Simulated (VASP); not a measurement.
A convergence study with VASP on MoPt (space group P1): a few settings are varied, all else stays as given below, so the limit is that of these other settings. The cell's lengths are 1 % over those of the tabulated start and all four atoms are shifted off their symmetric sites, so it is off equilibrium.

```
CELL_PARAMETERS angstrom
      4.52138     0.00000     0.00000
      0.00000     2.76107     0.00000
      0.00000     0.00000     5.00798
ATOMIC_POSITIONS crystal
  Mo 0.26003 0.01721 0.16018
  Mo 0.74981 0.00493 0.84336
  Pt 0.24101 0.48721 0.64484
  Pt 0.76256 0.49066 0.35162
```

Calculation: PBEsol GGA, VASP's PBE PAW potentials (set 64) (plane waves; VASP 6.6.1). The last row used: LREAL = Auto, 600 eV cut-off, 6×9×5 Γ-centred mesh, first-order Methfessel-Paxton smearing of 0.10 eV, potentials Mo_sv Pt.

```csv
setting,E (eV/atom),pressure (GPa),largest force (eV/Å),plane waves
"ENCUT = 300, LREAL = .FALSE., PREC = Normal",-9.6619,-12.65,1.697,758
"ENCUT = 400, LREAL = .FALSE., PREC = Normal",-9.6539,-12.61,1.706,1160
"ENCUT = 500, LREAL = .FALSE., PREC = Normal",-9.6540,-12.19,1.706,1606
"ENCUT = 600, LREAL = .FALSE., PREC = Normal",-9.6541,-12.21,1.707,2121
"ENCUT = 300, LREAL = .FALSE., PREC = Accurate",-9.6618,-12.66,1.697,758
"ENCUT = 400, LREAL = .FALSE., PREC = Accurate",-9.6539,-12.61,1.706,1160
"ENCUT = 500, LREAL = .FALSE., PREC = Accurate",-9.6540,-12.19,1.706,1606
"ENCUT = 600, LREAL = .FALSE., PREC = Accurate",-9.6541,-12.21,1.707,2121
"ENCUT = 300, LREAL = Auto, PREC = Normal",-9.6616,-12.56,1.693,758
"ENCUT = 400, LREAL = Auto, PREC = Normal",-9.6545,-12.58,1.698,1160
"ENCUT = 500, LREAL = Auto, PREC = Normal",-9.6547,-12.19,1.707,1606
"ENCUT = 600, LREAL = Auto, PREC = Normal",-9.6547,-12.21,1.708,2121
"ENCUT = 300, LREAL = Auto, PREC = Accurate",-9.6620,-12.65,1.697,758
"ENCUT = 400, LREAL = Auto, PREC = Accurate",-9.6541,-12.61,1.705,1160
"ENCUT = 500, LREAL = Auto, PREC = Accurate",-9.6545,-12.19,1.707,1606
"ENCUT = 600, LREAL = Auto, PREC = Accurate",-9.6546,-12.22,1.704,2121
```

Left out are rungs that failed or repeat a setting and relaxations that didn't move; long series are thinned to 24 rows.

The structure comes from a computed database's MoPt entry; how it stands against other phases isn't given here. The cell was not relaxed at this level, it is distorted from the ideal structure.
